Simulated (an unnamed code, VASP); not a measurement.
# Si18O35 (V_O (F centre)) in two plane-wave programs

Aim: how closely do two programs agree when they are given the same cell, functional and k mesh? Of the first pair: The structure shown is the start of the unnamed-code relaxation below; VASP solves that cell, so the two are compared at the walk's first step.

Method: plane waves, with VASP 6.6.1 beside it; PBE, in the unnamed code.

## Step 1: The structure

The cell holds 53 atoms: 18 Si and 35 O. Its edges and angles: a = 8.697 Å, b = 8.697 Å, c = 11.019 Å, α = 90.0°, β = 90.0°, γ = 120.0°. It derives from SiO2 (SiO2 (P3_121)). Nearest the centre at fractional (0.480, 0.373, 0.560): Si11 at 1.61 Å, Si17 at 1.67 Å, O38 at 2.61 Å, O26 at 2.64 Å, O28 at 2.68 Å, O41 at 2.68 Å, O37 at 2.70 Å, O49 at 2.73 Å.

Structure file:

```xyz
53
Lattice="7.5315 4.3483 0.0000 -7.5315 4.3483 0.0000 0.0000 0.0000 11.0190" Properties=species:S:1:pos:R:3 pbc="T T T"
Si   -5.1271    4.3138    1.8022
Si   -0.0853    4.3540    1.7987
Si    4.9195    4.3309    1.7925
Si   -1.2400    2.0478    3.6744
Si   -3.7260    6.4197    3.6267
Si    1.3306    6.4588    3.7008
Si   -3.7321    2.3185    0.0081
Si    1.3483    2.2396    0.0023
Si   -1.2022    6.6340    0.0487
Si   -5.1175    4.3074    7.3655
Si   -0.0818    4.3173    7.3621
Si    4.9390    4.3800    7.3614
Si   -1.2371    2.0757    9.1535
Si   -3.6619    6.4003    9.1894
Si    1.3428    6.4195    9.2234
Si   -3.6849    2.2361    5.4889
Si    1.3007    2.2406    5.5422
Si   -1.2010    6.5999    5.5529
O     1.3933    1.0940    1.1231
O    -1.0398    5.4871    1.1592
O     3.9478    5.4168    1.1060
O    -4.2417    5.0457    2.9589
O     0.8325    5.0295    3.0166
O     5.8778    4.9983    2.9709
O    -2.2674    2.5688    4.7597
O     2.7628    2.5269    4.8494
O     0.2250    6.8487    4.7943
O     0.2813    1.8181    4.3504
O    -2.2812    6.1484    4.3302
O     2.7510    6.1252    4.3354
O    -1.0464    3.2212    2.5012
O     3.9954    3.2464    2.5603
O     1.4647    7.5787    2.4991
O    -4.1712    3.6182    0.6833
O     0.8409    3.6794    0.6622
O     5.8985    3.6658    0.7055
O     1.4445    1.1355    6.6843
O    -1.0675    5.4503    6.6896
O     3.9066    5.4734    6.6198
O    -4.2025    4.9901    8.4790
O     0.7812    5.0446    8.4934
O     5.8206    5.0785    8.4656
O    -2.2770    2.5172   10.2738
O     2.7175    2.5427   10.2790
O     0.2847    6.9100   10.2910
O     0.2238    1.7764    9.8496
O    -2.2754    6.1388    9.9357
O     2.8034    6.1499    9.8853
O    -1.0807    3.2675    8.0895
O     3.9733    3.2492    8.0089
O     1.4543    7.6017    8.0960
O    -4.1454    3.6434    6.2214
O     5.8046    3.6774    6.2259
```

## Step 2: unnamed code: relaxation, PBE

The unnamed code runs on its default PAW (the set named soft_2) files.

The two programs are compared at the cell with which this relaxation starts, whose forces are those of its first step.

Contents of input.yaml:

```yaml
crystal:
  lattice:
    - [7.53154114, 4.3483373, 0.0]
    - [-7.53154114, 4.3483373, 0.0]
    - [0.0, 0.0, 5.50947604]
  atoms:
    - { symbol: Si, position: [0.15886244, 0.84113756, 0.33333333] }
    - { symbol: Si, position: [0.49219578, 0.50780422, 0.33333333] }
    - { symbol: Si, position: [0.82552911, 0.17447089, 0.33333333] }
    - { symbol: Si, position: [0.15886244, 0.31772489, 0.66666667] }
    - { symbol: Si, position: [0.49219578, 0.98439156, 0.66666667] }
    - { symbol: Si, position: [0.82552911, 0.65105822, 0.66666667] }
    - { symbol: Si, position: [0.01560844, 0.50780422, 0.0] }
    - { symbol: Si, position: [0.34894178, 0.17447089, 0.0] }
    - { symbol: Si, position: [0.68227511, 0.84113756, 0.0] }
    - { symbol: O, position: [0.22337771, 0.0322577, 0.20531606] }
    - { symbol: O, position: [0.55671104, 0.69892437, 0.20531606] }
    - { symbol: O, position: [0.89004437, 0.36559103, 0.20531606] }
    - { symbol: O, position: [0.30107563, 0.85778667, 0.53864939] }
    - { symbol: O, position: [0.63440897, 0.52445334, 0.53864939] }
    - { symbol: O, position: [0.9677423, 0.19112001, 0.53864939] }
    - { symbol: O, position: [0.14221333, 0.44328896, 0.87198273] }
    - { symbol: O, position: [0.47554666, 0.10995563, 0.87198273] }
    - { symbol: O, position: [0.80887999, 0.77662229, 0.87198273] }
    - { symbol: O, position: [0.22337771, 0.19112001, 0.79468394] }
    - { symbol: O, position: [0.55671104, 0.85778667, 0.79468394] }
    - { symbol: O, position: [0.89004437, 0.52445334, 0.79468394] }
    - { symbol: O, position: [0.30107563, 0.44328896, 0.46135061] }
    - { symbol: O, position: [0.63440897, 0.10995563, 0.46135061] }
    - { symbol: O, position: [0.9677423, 0.77662229, 0.46135061] }
    - { symbol: O, position: [0.14221333, 0.69892437, 0.12801727] }
    - { symbol: O, position: [0.47554666, 0.36559103, 0.12801727] }
    - { symbol: O, position: [0.80887999, 0.0322577, 0.12801727] }
  supercell: [1, 1, 2]
  defects: [{ vacancy: 52 }]
basis:
  ecutwfc: 420
  xc_grid: 2
hamiltonian:
  xc: pbe
kpoints:
  mp_grid: { grid: [1, 1, 1] }
scf:
  occupations: { method: fermi_dirac, width: 0.01 }
  max_iter: 100
output:
  forces: true
  charged_corrections: { epsilon: [2.43, 2.43, 2.45], static_epsilon: [4.56, 4.56, 4.79] }
relax:
  f_tol: 0.01
  max_steps: 80
  random_displacement: { amplitude: 0.05, seed: 7 }
checkpoint:
  write: "../q0.relax_smeared.run"
  compress: false
  write_wavefunctions: true
  write_every: 100000
```

Launch:

```bash
> dft run input.yaml --threads 4 --pin off --max-ram 7536MiB --backend cpu --events-out ev --progress --plain --runs-dir out
```

Numbers of over 12 decimals in the logs are rounded to 6 here.

Output:

```text
Engine: dft, x86_64-unknown-linux-gnu
Pseudopotentials: kind: paw
Pseudopotential: Si, paw, valence charge 4, recommended cutoff 420 eV (normal), Si.paw
Pseudopotential: O, paw, valence charge 6, recommended cutoff 420 eV (normal), O.paw
Functional definition: PBE
  parameter kappa = 0.804
  parameter beta = 0.066725
  exchange = pbe_x(kappa = kappa, mu = beta*pi^2/3)
  correlation = pbe_c(beta = beta)
Crystal: 53 atoms, lattice volume = 721.734 Å³
Basis set: ecut = 420 eV, 14155 PW (Γ), exchange–correlation on 120×120×150 points (8 copies of the dense FFT grid, shifted against one another)
Bands: 194, of which v1, the nominal top of the filled ones, is band 141 counted from 1 (140 counted from 0)
Symmetry: 1 space group operations
k-points: 1
Non-local potential: Si, projectors of the file, l = 0: 2, l = 1: 2, l = 2: 2
Non-local potential: O, projectors of the file, l = 0: 2, l = 1: 2, l = 2: 1
PAW form: soft (Blöchl's): semilocal exchange-correlation on the pseudo side does not see the compensation charge
PAW one-centre angular grid: Si, 110 points (default); XC on 64 Gauss nodes
PAW one-centre angular grid: O, 110 points (default); XC on 64 Gauss nodes
Initial density: superposition of atomic densities (neutral atoms: chi_scale 0, normalization atom), corrected by the library's trained network
Initial wavefunctions: pseudopotential atomic-orbital guess
Functional: x = pbe(κ = 0.804, μ = 0.219515), c = pbe(β = 0.066725)
SCF iter   1: F=—  HF=-31360.682193 eV  |F-HF|=—  |Δ(HF+E_count)|=         —  Δρ=2.08e-3  dr2=3.93e-2  ethr=1.77e-3  ⟨swp⟩=6.0  Hψ=945  notcnv=0  defer=23
preconditioner: auto → Resta (q_TF=auto, 2.333 Å⁻¹)  ε∞=3.0  [insulator: Δε(μ)=3.869 eV  Ē_g=16.375 eV  σ=0.010 eV  W_gap=1.00  n_scr=158 (ndim 8)  ℏωp=23.2 eV  f_vac=0.144  D(μ)=0.00/eV (n_scr^D=0)  ε∞_Penn≈3.0]
SCF iter   2: F=—  HF=-31360.685022 eV  |F-HF|=—  |Δ(HF+E_count)|=   2.83e-3  Δρ=9.42e-4  dr2=7.70e-3  ethr=1.39e-5  ⟨swp⟩=3.0  Hψ=337  notcnv=0  defer=48
SCF iter   3: F=—  HF=-31360.687246 eV  |F-HF|=—  |Δ(HF+E_count)|=   2.22e-3  Δρ=3.81e-4  dr2=1.78e-3  ethr=2.73e-6  ⟨swp⟩=2.0  Hψ=248  notcnv=0  defer=48
SCF iter   4: F=—  HF=-31360.688082 eV  |F-HF|=—  |Δ(HF+E_count)|=   8.37e-4  Δρ=1.28e-4  dr2=1.26e-4  ethr=6.30e-7  ⟨swp⟩=2.0  Hψ=257  notcnv=0  defer=48
SCF iter   5: F=—  HF=-31360.688150 eV  |F-HF|=—  |Δ(HF+E_count)|=   6.71e-5  Δρ=6.92e-5  dr2=2.60e-5  ethr=4.45e-8  ⟨swp⟩=2.0  Hψ=278  notcnv=0  defer=48
SCF iter   6: F=—  HF=-31360.688150 eV  |F-HF|=—  |Δ(HF+E_count)|=   5.94e-7  Δρ=1.98e-5  dr2=2.51e-6  ethr=9.20e-9  ⟨swp⟩=2.0  Hψ=286  notcnv=0  defer=48
SCF iter   7: F=-31360.688152 eV  HF=-31360.688152 eV  |F-HF|=1.94e-7  |Δ(HF+E_count)|=   1.53e-6  Δρ=5.21e-6  dr2=2.54e-7  ethr=8.87e-10  ⟨swp⟩=4.0  Hψ=577  notcnv=0
SCF 1 converged in 7 iterations: F = -31360.688152 eV  dr2 = 2.54e-7
  greatest PAW one-centre occupation: 0.866 electrons in one spin orbital (limit 2), on the O atom at site 24 (counted from 0), in its partial waves of l = 0
relax step   1: F+E_penalty+E_count = -31360.68815193 eV  Δ(F+E_penalty+E_count) = +0.000e0 eV  max|allowed force component| = 3.967e0 eV/Å  Δτ_max = 0.0000 Å  (7 SCF iters, dr2 threshold 2.50e-6 eV, accepted)
Initial density: handed on by an earlier stage of this run
Initial wavefunctions: those handed on with the density
iter 1 solved again at ethr=1.33e-4 eV; its pass at ethr=3.10e-3 eV (dr2=3.74e-1 eV) is discarded
SCF iter   1: F=—  HF=-31362.157246 eV  |F-HF|=—  |Δ(HF+E_count)|=         —  Δρ=9.28e-3  dr2=3.85e-1  ethr=1.33e-4  ⟨swp⟩=2.0  Hψ=897  notcnv=0  defer=41
preconditioner: auto → Resta (q_TF=auto, 2.333 Å⁻¹)  ε∞=3.0  [insulator: Δε(μ)=4.693 eV  Ē_g=16.342 eV  σ=0.010 eV  W_gap=1.00  n_scr=158 (ndim 8)  ℏωp=23.2 eV  f_vac=0.143  D(μ)=0.00/eV (n_scr^D=0)  ε∞_Penn≈3.0]
SCF iter   2: F=—  HF=-31362.095831 eV  |F-HF|=—  |Δ(HF+E_count)|=   6.14e-2  Δρ=4.82e-3  dr2=1.01e-1  ethr=1.33e-4  ⟨swp⟩=3.0  Hψ=261  notcnv=0  defer=41
SCF iter   3: F=—  HF=-31362.091344 eV  |F-HF|=—  |Δ(HF+E_count)|=   4.49e-3  Δρ=1.50e-3  dr2=1.15e-2  ethr=3.57e-5  ⟨swp⟩=3.0  Hψ=263  notcnv=0  defer=49
SCF iter   4: F=—  HF=-31362.090226 eV  |F-HF|=—  |Δ(HF+E_count)|=   1.12e-3  Δρ=3.70e-4  dr2=1.06e-3  ethr=4.09e-6  ⟨swp⟩=2.0  Hψ=290  notcnv=0  defer=49
SCF iter   5: F=—  HF=-31362.090556 eV  |F-HF|=—  |Δ(HF+E_count)|=   3.30e-4  Δρ=1.12e-4  dr2=1.00e-4  ethr=3.77e-7  ⟨swp⟩=2.0  Hψ=277  notcnv=0  defer=49
SCF iter   6: F=-31362.090600 eV  HF=-31362.090612 eV  |F-HF|=1.23e-5  |Δ(HF+E_count)|=   5.54e-5  Δρ=7.34e-5  dr2=3.11e-5  ethr=3.55e-8  ⟨swp⟩=2.0  Hψ=602  notcnv=0
SCF 2 converged in 6 iterations: F = -31362.090600 eV  dr2 = 3.11e-5
  greatest PAW one-centre occupation: 0.863 electrons in one spin orbital (limit 2), on the O atom at site 41 (counted from 0), in its partial waves of l = 0
[...]
atom  10  O     -0.00077054    -0.00159243    -0.00066054
  atom  11  O     -0.00067139    -0.00012880    -0.00051565
  atom  12  O     -0.00021242    -0.00171133    -0.00005169
  atom  13  O     -0.00063483    -0.00279499    -0.00150692
  atom  14  O     -0.00133313    -0.00156153    -0.00233044
  atom  15  O     -0.00027224    -0.00188003    -0.00077638
  atom  16  O     -0.00073413    -0.00140183    -0.00057795
  atom  17  O      0.00321896    -0.00142995    -0.00313144
  atom  18  O      0.00030976     0.00213190    -0.00245251
  atom  19  O     -0.00350810    -0.00023433    -0.00205417
  atom  20  O      0.00043726    -0.00096606     0.00080850
  atom  21  O     -0.00186020    -0.00006151    -0.00020444
  atom  22  O     -0.00117884    -0.00098525    -0.00026790
  atom  23  O      0.00025866     0.00089109    -0.00016481
  atom  24  O     -0.00087036    -0.00092435     0.00030540
  atom  25  O      0.00012550     0.00068263     0.00026599
  atom  26  O     -0.00017046    -0.00053089     0.00050397
  atom  27  O     -0.00086674    -0.00041466     0.00069983
  atom  28  Si    -0.00169320    -0.00084560     0.00014386
  atom  29  Si     0.00339491    -0.00115545    -0.00145316
  atom  30  Si    -0.00233198    -0.00183806     0.00181221
  atom  31  Si     0.00101974     0.00278941    -0.00205985
  atom  32  Si     0.00076043     0.00109580    -0.00238828
  atom  33  Si     0.00043859    -0.00171441    -0.00338043
[...]
atom  46  O      0.00090250     0.00062324     0.00043521
  atom  47  O      0.00074514    -0.00003919    -0.00027600
  atom  48  O      0.00208810    -0.00067205     0.00344301
  atom  49  O     -0.00140939     0.00108994     0.00192246
  atom  50  O     -0.00027826     0.00097448     0.00141683
  atom  51  O     -0.00122792     0.00041056     0.00031111
  atom  52  O      0.00069532     0.00182878    -0.00062140
  atom  53  O     -0.00041619     0.00115631     0.00107283
  max |Σ_I F_I| component: 1.32e-5 eV/Å
--- Band table (eV) ---
  k-point 0: bands = [... 137 lower, 1.8254, 1.8977, 1.9246, 2.3089, 7.7381, 8.5475, 8.7580, 9.0146, ... 49 higher]
--- Relaxed structure (8 steps of the walk, 8 accepted, 0 SCFs on fresh bases) ---
  F+E_penalty+E_count = -31363.15113613 eV   max|allowed force component| = 4.183e-3 eV/Å
  atoms:
    - { symbol: Si, position: [0.163363, 0.840914, 0.166627] }
    - { symbol: Si, position: [0.488374, 0.506137, 0.165373] }
    - { symbol: Si, position: [0.831353, 0.170287, 0.167930] }
    - { symbol: Si, position: [0.159469, 0.325055, 0.335416] }
    - { symbol: Si, position: [0.496709, 1.004621, 0.340043] }
    - { symbol: Si, position: [0.822289, 0.656361, 0.330111] }
    - { symbol: Si, position: [0.025666, 0.509321, -0.00150295] }
    - { symbol: Si, position: [0.345569, 0.172510, 0.000706331] }
    - { symbol: Si, position: [0.677279, 0.835187, -0.00105022] }
    - { symbol: O, position: [0.216707, 0.028421, 0.100882] }
    - { symbol: O, position: [0.549076, 0.696246, 0.101896] }
    - { symbol: O, position: [0.903631, 0.360582, 0.099640] }
    - { symbol: O, position: [0.306082, 0.878096, 0.274231] }
    - { symbol: O, position: [0.630077, 0.525283, 0.269002] }
    - { symbol: O, position: [0.971799, 0.183867, 0.271866] }
    - { symbol: O, position: [0.135200, 0.462151, 0.421897] }
    - { symbol: O, position: [0.487436, 0.141987, 0.438177] }
    - { symbol: O, position: [0.813764, 0.804038, 0.415588] }
    - { symbol: O, position: [0.235003, 0.222450, 0.417455] }
    - { symbol: O, position: [0.546186, 0.871530, 0.411438] }
    - { symbol: O, position: [0.871207, 0.531161, 0.411307] }
    - { symbol: O, position: [0.296984, 0.439519, 0.227934] }
    - { symbol: O, position: [0.644065, 0.116920, 0.235434] }
    - { symbol: O, position: [0.967069, 0.761925, 0.224834] }
    - { symbol: O, position: [0.154181, 0.698155, 0.066421] }
    - { symbol: O, position: [0.473659, 0.363665, 0.063871] }
    - { symbol: O, position: [0.808101, 0.022688, 0.066829] }
    - { symbol: Si, position: [0.158654, 0.842858, 0.669895] }
    - { symbol: Si, position: [0.486638, 0.465278, 0.649535] }
    - { symbol: Si, position: [0.820543, 0.165408, 0.670090] }
    - { symbol: Si, position: [0.163002, 0.317504, 0.829726] }
    - { symbol: Si, position: [0.490916, 0.986122, 0.835300] }
    - { symbol: Si, position: [0.820398, 0.639690, 0.828313] }
    - { symbol: Si, position: [0.00734566, 0.508893, 0.500771] }
    - { symbol: Si, position: [0.363873, 0.201013, 0.516934] }
    - { symbol: Si, position: [0.673649, 0.831154, 0.497320] }
    - { symbol: O, position: [0.231713, 0.035954, 0.606459] }
    - { symbol: O, position: [0.549802, 0.648231, 0.572129] }
    - { symbol: O, position: [0.887542, 0.348507, 0.594598] }
    - { symbol: O, position: [0.299991, 0.856862, 0.772326] }
    - { symbol: O, position: [0.641471, 0.503466, 0.751402] }
    - { symbol: O, position: [0.966531, 0.193038, 0.772478] }
[...]
- { symbol: O, position: [0.220779, 0.188144, 0.897481] }
    - { symbol: O, position: [0.557921, 0.860717, 0.896475] }
    - { symbol: O, position: [0.895639, 0.525457, 0.898427] }
    - { symbol: O, position: [0.305915, 0.427793, 0.722819] }
    - { symbol: O, position: [0.632343, 0.116255, 0.733625] }
    - { symbol: O, position: [0.967327, 0.780060, 0.733163] }
    - { symbol: O, position: [0.135418, 0.694101, 0.570764] }
    - { symbol: O, position: [0.791118, 0.0010586, 0.584265] }
```

Elapsed: 7.6 s, on 4 threads of AMD EPYC 9R45 (Zen 5), shared host; peak memory 0.83 GiB.

(Part 1 of 3 ends here.)

[Lines on the potential files, build, host, timing and source positions are cut from VASP's logs without a mark.]

[Logs are printed without paths, hosts, clocks, repeated set-up lines and the standing remarks that a program may print on its own settings, such as how far it seeks lower states.]

[Hosts, paths, dates, database ids (printed as entryN), source tags and the programs' standing remarks are cut or masked in the printed files.]

[VASP runs that did not converge can be left out without a line of their own.]
